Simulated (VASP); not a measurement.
A convergence study with VASP on KNbO$_{3}$ (space group Pm-3m): one setting is varied, all else stays as given below, so the limit is that of these other settings. Each run relaxes cell and ions from the cell shown. The basis is that of the starting cell, so low cut-offs carry a Pulay error.

```yaml
crystal:
  lattice:
    - [3.99990, 0.00000, 0.00000]
    - [0.00000, 3.99990, 0.00000]
    - [0.00000, 0.00000, 3.99990]
  atoms:
    - { symbol: K, position: [0.00000, 0.00000, 0.00000] }
    - { symbol: Nb, position: [0.50000, 0.50000, 0.50000] }
    - { symbol: O, position: [0.50000, 0.00000, 0.50000] }
    - { symbol: O, position: [0.00000, 0.50000, 0.50000] }
    - { symbol: O, position: [0.50000, 0.50000, 0.00000] }
```

Computed with PBEsol GGA, VASP's PBE PAW potentials (set 64) (plane waves; VASP 6.6.1). The tightest run used: 800 eV cut-off, 6×6×6 Γ-centred mesh, Fermi-Dirac smearing of 0.010 eV, potentials K_sv Nb_sv O.

Gaps are read on the run's mesh, which can miss a band edge.

Problem. The settings run are ENCUT = 240; ENCUT = 280; ENCUT = 340; ENCUT = 400; ENCUT = 480; ENCUT = 600; ENCUT = 800. From which on does the relaxed volume stay within 0.1 Å³/atom of the tightest run?

Solution. From ENCUT = 480 on: it is off by 0.020 there and by no more than 0.1 in any finer run, while ENCUT = 400 is off by 0.253.
```csv
setting,relaxed volume (Å³/atom),E (eV/atom),gap on the mesh (eV),plane waves,difference judged (Å³/atom)
ENCUT = 240,10.322,-9.2060,1.976,554,2.347
ENCUT = 280,11.040,-8.5194,1.753,696,1.629
ENCUT = 340,11.905,-8.2262,1.628,931,0.765
ENCUT = 400,12.416,-8.1571,1.543,1189,0.253
ENCUT = 480,12.649,-8.1408,1.511,1568,0.020
ENCUT = 600,12.657,-8.1416,1.510,2176,0.012
ENCUT = 800,12.669,-8.1436,1.510,3328,0.000
```

Left out are rungs that failed or repeat a setting and relaxations that didn't move; long series are thinned to 24 rows.

The structure is the ideal cubic perovskite (space group no. 221), KNbO3's high-temperature phase. Symmetry keeps the atoms on their sites, so only the cell's volume changes; the ground state is rhombohedral, with Nb off-centre.
